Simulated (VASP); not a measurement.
# SiC with r2SCAN + rVV10: from relaxation to properties, part 2 of 5

Aim: relax SiC with r2SCAN + rVV10, compute its properties on that cell and hold them against experiment. Left out of this account: 1 further run (core levels: core levels are not valid at this level). The start is a computed cell from the Materials Project.

VASP 6.6.1; r2SCAN with rVV10; plane waves and PAW (Si, C).

So far, gap on the k-mesh (eV): step 2 (full relaxation (r2SCAN + rVV10)) 2.58. The relaxed cell has a = 3.074, c = 10.065 Å (conventional setting).

### 3. Single point with fields (r2SCAN + rVV10)

The relaxed cell gets a fresh self-consistent run, on a basis set for its own volume, to fix the density and to check the remaining stress.

Contents of INCAR:

```
SYSTEM = SiC
PREC = Accurate
ENCUT = 520
EDIFF = 1E-06
NELM = 100
ISMEAR = 0
SIGMA = 0.05
LREAL = .FALSE.
ALGO = Normal
METAGGA = R2SCAN
LUSE_VDW = .TRUE.
IVDW_NL = 2
BPARAM = 11.95
CPARAM = 0.0093
LASPH = .TRUE.
NBANDS = 24
LORBIT = 11
LWAVE = .FALSE.
LCHARG = .TRUE.
ISIF = 2
LELF = .TRUE.
LVHAR = .TRUE.
```

Contents of POSCAR:

```
SiC
1.0
    3.0741172103      0.0000000000      0.0000000000
   -1.5370586051      2.6622635983      0.0000000000
    0.0000000000      0.0000000000     10.0654048492
Si C
4 4
Direct
    0.6666666700      0.3333333300      0.9378399627
    0.3333333300      0.6666666700      0.4378399627
    0.0000000000      0.0000000000      0.6878876851
    0.0000000000      0.0000000000      0.1878876851
    0.6666666700      0.3333333300      0.7498034696
    0.3333333300      0.6666666700      0.2498034696
    0.0000000000      0.0000000000      0.5004678826
    0.0000000000      0.0000000000      0.0004678826
```

Contents of KPOINTS:

```
Automatic mesh
0
Gamma
8 8 3
0 0 0
```

The projector-augmented-wave data sets are Si and C (PBE family, release 64).

On the command line:

```
mpirun -np 4 vasp_std
```

The log of the run:

```text
[banner, memory and clock lines left out]
running    4 mpi-ranks, on    1 nodes
 distrk:  each k-point on    4 cores,    1 groups
 distr:  one band on    1 cores,    4 groups

 POSCAR found type information on POSCAR SiC
 POSCAR found :  2 types and       8 ions
 [... a notice as in an earlier step ...]

 [... a notice as in an earlier step ...]

 LDA part: xc-table for (None), standard interpolation
 POSCAR, INCAR and KPOINTS ok, starting setup
 FFT: planning ... GRIDC
 FFT: planning ... GRID_SOFT
 FFT: planning ... GRID
 WAVECAR not read
 entering main loop
       N       E                     dE             d eps       ncg     rms          rms(c)
Total rVV10 correction in eV:      0.2932533    37.6579475
DAV:   1     0.587959557602E+02    0.58796E+02   -0.15015E+04   960   0.125E+03
DAV:   2    -0.818600645847E+02   -0.14066E+03   -0.13014E+03  1328   0.205E+02
DAV:   3    -0.887959963251E+02   -0.69359E+01   -0.68884E+01  1280   0.441E+01
DAV:   4    -0.888865779697E+02   -0.90582E-01   -0.90496E-01  1224   0.590E+00
DAV:   5    -0.888883186637E+02   -0.17407E-02   -0.17403E-02  1272   0.762E-01    0.185E+01
Total rVV10 correction in eV:      0.3527252    37.6579475
DAV:   6    -0.767345464874E+02    0.12154E+02   -0.16883E+01  1216   0.193E+01    0.105E+01
Total rVV10 correction in eV:      0.3884390    37.6579475
DAV:   7    -0.768518357108E+02   -0.11729E+00   -0.24233E+00  1344   0.747E+00    0.456E+00
Total rVV10 correction in eV:      0.4089520    37.6579476
DAV:   8    -0.768825644268E+02   -0.30729E-01   -0.69251E-02  1168   0.172E+00    0.850E-01
Total rVV10 correction in eV:      0.4190787    37.6579476
DAV:   9    -0.768848437422E+02   -0.22793E-02   -0.88750E-03  1264   0.607E-01    0.243E-01
Total rVV10 correction in eV:      0.4190163    37.6579476
DAV:  10    -0.768849789779E+02   -0.13524E-03   -0.39548E-04  1208   0.113E-01    0.540E-02
Total rVV10 correction in eV:      0.4196089    37.6579476
DAV:  11    -0.768849976862E+02   -0.18708E-04   -0.63791E-05  1264   0.576E-02    0.115E-02
Total rVV10 correction in eV:      0.4195609    37.6579476
DAV:  12    -0.768849982452E+02   -0.55902E-06   -0.41595E-06  1200   0.127E-02
Total rVV10 correction in eV:      0.4195669    37.6579476
Total rVV10 correction in eV:      0.4195519    37.6579476
   1 F= -.76884998E+02 E0= -.76884998E+02  d E =-.689725E-11
```

Wall time 24 s (4 MPI ranks of Intel Xeon 6975P-C (Granite Rapids), shared host); peak memory 0.8 GiB.

From OUTCAR (step 3):

```text
  LATTYP: Found a hexagonal cell.
 ALAT       =     3.0741172103
 C/A-ratio  =     3.2742423794

 Found     20 irreducible k-points:

   ENCUT  =  520.0 eV  38.22 Ry    6.18 a.u.   5.72  5.72 18.71*2*pi/ulx,y,z

   NELECT =      32.0000    total number of electrons

 E-fermi :   8.3157

 k-point     1 :       0.0000    0.0000    0.0000
  band No.  band energies     occupation
    ...
     12       7.4925      2.00000
     13       7.4925      2.00000
     14       8.0535      2.00000
     15       8.1062      2.00000
     16       8.1062      2.00000
     17      13.7838      0.00000
     18      14.3772      0.00000
     19      15.0126      0.00000
     20      15.0283      0.00000
     21      15.6262      0.00000
    ...

 k-point     2 :       0.1250    0.0000    0.0000
  band No.  band energies     occupation
    ...
     12       7.0307      2.00000
     13       7.1159      2.00000
     14       7.1177      2.00000
     15       7.8618      2.00000
     16       7.9695      2.00000
     17      13.8904      0.00000
     18      14.5970      0.00000
     19      14.6832      0.00000
     20      15.3857      0.00000
     21      15.6679      0.00000
    ...

  Total        0.0041544      0.0041544      0.0058236      0.0000000      0.0000000      0.0000000
  in kB        0.0808003      0.0808003      0.1132668      0.0000000      0.0000000      0.0000000
  external PRESSURE =       0.0916225 kB  Pullay stress =       0.0000000 kB

  energy-cutoff  :      520.00
  volume of cell :       82.38
      direct lattice vectors                 reciprocal lattice vectors
     3.074117210  0.000000000  0.000000000     0.325296640  0.187810103  0.000000000
    -1.537058605  2.662263598  0.000000000     0.000000000  0.375620206  0.000000000
     0.000000000  0.000000000 10.065404849     0.000000000  0.000000000  0.099350202

 POSITION                                       TOTAL-FORCE (eV/Angst)
 -----------------------------------------------------------------------------------
      1.53706      0.88742      9.43974         0.000000      0.000000     -0.000503
     -0.00000      1.77484      4.40704        -0.000000      0.000000     -0.000503
      0.00000      0.00000      6.92387        -0.000000     -0.000000     -0.000021
      0.00000      0.00000      1.89117         0.000000     -0.000000     -0.000021
      1.53706      0.88742      7.54708        -0.000000     -0.000000     -0.000030
     -0.00000      1.77484      2.51437         0.000000      0.000000     -0.000030
      0.00000      0.00000      5.03741        -0.000000     -0.000000      0.000554
      0.00000      0.00000      0.00471        -0.000000     -0.000000      0.000554
 -----------------------------------------------------------------------------------
    total drift:                                0.000000      0.000000     -0.000035

  FREE ENERGIE OF THE ION-ELECTRON SYSTEM (eV)
  ---------------------------------------------------
  free  energy   TOTEN  =       -76.8849982452 eV

  energy  without entropy=      -76.8849982452  energy(sigma->0) =      -76.88499825

 total charge
# of ion       s       p       d       tot
------------------------------------------
    1        0.702   0.983   0.000   1.685
    2        0.702   0.983   0.000   1.685
    3        0.703   0.980   0.000   1.683
    4        0.703   0.980   0.000   1.683
    5        0.851   1.718   0.000   2.569
    6        0.851   1.718   0.000   2.569
    7        0.851   1.716   0.000   2.566
    8        0.851   1.716   0.000   2.566
--------------------------------------------------
tot          6.212  10.793   0.000  17.005

[... 6 parts as in an earlier step ...]

[... 5 further parts left out ...]
```

Numbers from this step:

| Quantity | Value |
| --- | --- |
| electronic steps | 12 |
| pressure | 0.009162 GPa |

Valence electrons inside each PAW sphere by angular momentum. Sphere charges, by row:

```csv
atom,s (e),p (e),d (e),tot (e)
Si1,0.702,0.983,0,1.685
Si2,0.702,0.983,0,1.685
Si3,0.703,0.98,0,1.683
Si4,0.703,0.98,0,1.683
C5,0.851,1.718,0,2.569
C6,0.851,1.718,0,2.569
C7,0.851,1.716,0,2.566
C8,0.851,1.716,0,2.566
```

Electrostatic potential energy in the ac plane at fractional y = 0.000, with atoms of Si and C within 0.2 Å of it. With pseudopotentials it is smooth inside the atoms' cores, unlike the true potential.

Values in eV, 24 rows by 16 columns, each cell a mean:
```
-33 -40 -36 -14  -4  -4  -5  -7  -7  -7  -5  -4  -4 -14 -37 -40
-11  -8  -4  -2  -2  -4  -7  -9 -10  -9  -6  -4  -3  -2  -4  -8
  2   2   2   1   0  -2  -4  -5  -6  -5  -4  -2   0   1   2   2
  2   2   2   2   2   1   0   0   0   0   0   1   2   2   2   2
 -4  -3  -2  -1   1   1   1   1   1   1   1   1   1  -1  -2  -3
-31 -28 -19  -9  -4  -2   0  -1  -1  -1  -1  -2  -4  -9 -19 -28
-79 -76 -64 -38 -14  -5  -2  -1  -1  -1  -3  -5 -14 -38 -64 -76
-82 -82 -79 -50 -20  -6  -3   1   1   1  -3  -6 -20 -50 -79 -82
-61 -55 -41 -22  -9  -4   0   1   2   1   0  -4  -9 -22 -41 -55
-12 -10  -7  -4  -1   1   2   2   2   2   2   1  -1  -4  -7 -10
-30 -28 -18  -6  -1   1   2   2   2   2   2   1  -1  -6 -18 -28
-12 -30 -46 -22  -4  -2  -1  -2  -2  -2  -1  -2  -4 -22 -46 -30
-31 -37 -36 -14  -5  -4  -5  -7  -7  -7  -5  -4  -4 -14 -36 -37
-12  -9  -5  -2  -3  -4  -6  -9 -10  -9  -7  -4  -2  -2  -5  -9
  2   2   2   1   0  -2  -4  -5  -6  -5  -4  -2   0   1   2   2
  2   2   2   2   2   1   0   0   0   0   0   1   2   2   2   2
 -4  -3  -2   0   1   1   1   1   1   1   1   1   1   0  -2  -3
-31 -28 -19 -10  -4  -2  -1  -1  -1  -1   0  -2  -4 -10 -19 -27
-78 -76 -64 -38 -14  -5  -3  -1  -1  -1  -2  -5 -14 -38 -64 -76
-82 -82 -78 -49 -20  -6  -2   1   1   1  -3  -6 -20 -49 -78 -82
-58 -55 -41 -22  -9  -4   0   1   2   1   0  -4  -9 -22 -41 -55
-12 -11  -8  -4  -2   0   2   2   2   2   2   0  -2  -4  -8 -11
-32 -29 -17  -5  -1   1   2   2   2   2   2   1  -1  -5 -18 -29
-11 -28 -46 -23  -4  -2  -1  -2  -2  -2  -1  -2  -4 -23 -46 -28
```
Columns run along a (3.1 Å; values clipped at the 3rd and 97th percentile), rows up along c (10.1 Å). Atoms in or near the plane, at fractional coordinates: Si at (0.00, 0.69), Si at (0.00, 0.19), C at (0.00, 0.50), C at (0.00, 0.00).

Valence density in the ac plane at fractional y = 0.000, with atoms of Si and C within 0.2 Å of it. It is the smooth field of the valence electrons, not physical close to the nuclei.

Ten even steps from '0' (-0.1 e/Å³) to '9' (1.6 e/Å³), each cell a mean:
```
9997533222335799
5543322222223345
1111111111111111
1111111111111111
1111122222221111
1222333333333222
0123333333333321
0012222222222210
3322211111112223
5543211111112345
9875321111123578
9997532212235799
9997533222335799
5544322222223445
2211111111111112
1111111111111111
1111122222221111
1222333333333222
0123333333333321
0012222222222210
3322211111112223
5543211111112345
9875321111123578
9997532212235799
```
Columns run along a (3.1 Å), rows up along c (10.1 Å). Atoms in or near the plane, at fractional coordinates: Si at (0.00, 0.69), Si at (0.00, 0.19), C at (0.00, 0.50), C at (0.00, 0.00).

ELF in the ac plane at fractional y = 0.000, with atoms of Si and C within 0.2 Å of it. It is the smooth field of the valence electrons, not physical close to the nuclei.

Values, 24 rows by 16 columns, each cell a mean:
```
0.26 0.39 0.67 0.83 0.86 0.83 0.72 0.49 0.35 0.49 0.72 0.83 0.86 0.83 0.67 0.39
0.64 0.66 0.71 0.75 0.75 0.70 0.57 0.36 0.27 0.36 0.57 0.70 0.75 0.75 0.71 0.66
0.33 0.33 0.34 0.34 0.34 0.32 0.30 0.28 0.27 0.28 0.30 0.32 0.34 0.34 0.34 0.33
0.06 0.07 0.08 0.11 0.16 0.25 0.34 0.43 0.46 0.43 0.34 0.25 0.16 0.11 0.08 0.07
0.13 0.15 0.21 0.30 0.39 0.47 0.52 0.55 0.56 0.55 0.52 0.47 0.39 0.30 0.21 0.15
0.16 0.23 0.41 0.60 0.69 0.71 0.69 0.66 0.64 0.66 0.70 0.71 0.69 0.60 0.41 0.23
0.07 0.12 0.37 0.66 0.80 0.82 0.78 0.73 0.71 0.73 0.78 0.82 0.80 0.66 0.37 0.12
0.05 0.07 0.16 0.38 0.59 0.67 0.66 0.61 0.59 0.61 0.66 0.67 0.59 0.38 0.16 0.07
0.67 0.62 0.51 0.42 0.37 0.32 0.26 0.22 0.21 0.22 0.26 0.32 0.37 0.42 0.51 0.62
0.92 0.91 0.87 0.76 0.57 0.34 0.16 0.08 0.05 0.08 0.16 0.34 0.57 0.76 0.87 0.91
0.72 0.74 0.77 0.76 0.69 0.55 0.35 0.17 0.12 0.17 0.35 0.55 0.69 0.76 0.77 0.74
0.08 0.18 0.51 0.75 0.79 0.74 0.60 0.38 0.27 0.38 0.60 0.75 0.79 0.75 0.51 0.18
0.27 0.39 0.66 0.82 0.85 0.83 0.72 0.48 0.35 0.48 0.72 0.83 0.85 0.82 0.66 0.39
0.63 0.66 0.71 0.75 0.75 0.70 0.56 0.36 0.27 0.36 0.56 0.70 0.75 0.75 0.71 0.66
0.33 0.33 0.34 0.34 0.33 0.32 0.30 0.28 0.27 0.28 0.30 0.32 0.33 0.34 0.34 0.33
0.06 0.06 0.07 0.10 0.15 0.24 0.34 0.43 0.46 0.43 0.34 0.24 0.15 0.10 0.07 0.06
0.13 0.15 0.21 0.30 0.39 0.47 0.52 0.55 0.56 0.55 0.52 0.47 0.39 0.30 0.21 0.15
0.17 0.23 0.42 0.60 0.70 0.72 0.70 0.66 0.64 0.66 0.70 0.72 0.70 0.61 0.42 0.23
0.07 0.12 0.37 0.65 0.79 0.82 0.78 0.73 0.70 0.73 0.78 0.82 0.80 0.66 0.36 0.12
0.08 0.09 0.18 0.39 0.58 0.66 0.65 0.60 0.58 0.60 0.65 0.66 0.59 0.39 0.17 0.09
0.65 0.60 0.51 0.43 0.38 0.33 0.28 0.23 0.22 0.23 0.28 0.33 0.38 0.43 0.51 0.60
0.92 0.91 0.86 0.75 0.56 0.34 0.16 0.08 0.06 0.08 0.16 0.34 0.56 0.75 0.86 0.91
0.73 0.75 0.78 0.76 0.69 0.55 0.35 0.17 0.12 0.17 0.35 0.55 0.69 0.76 0.78 0.75
0.07 0.16 0.50 0.74 0.79 0.75 0.60 0.38 0.27 0.38 0.60 0.75 0.78 0.74 0.50 0.16
```
Columns run along a (3.1 Å), rows up along c (10.1 Å). Atoms in or near the plane, at fractional coordinates: Si at (0.00, 0.69), Si at (0.00, 0.19), C at (0.00, 0.50), C at (0.00, 0.00).

In this run the pressure is 0.01 GPa, small enough to go on.

[end of part 2 of 5]

[Lines on the potential files, build, host, timing and source positions are cut from VASP's logs without a mark.]

[Logs are printed without paths, hosts, clocks, repeated set-up lines and the standing remarks that a program may print on its own settings, such as how far it seeks lower states.]

[Hosts, paths, dates, database ids (printed as entryN), source tags and the programs' standing remarks are cut or masked in the printed files.]

[A measured line is paired with the nearest computed mode of its activity, which favours agreement.]

[In band tables of VASP the shares of atoms and orbitals are scaled to a sum of 1 inside the atoms' spheres.]
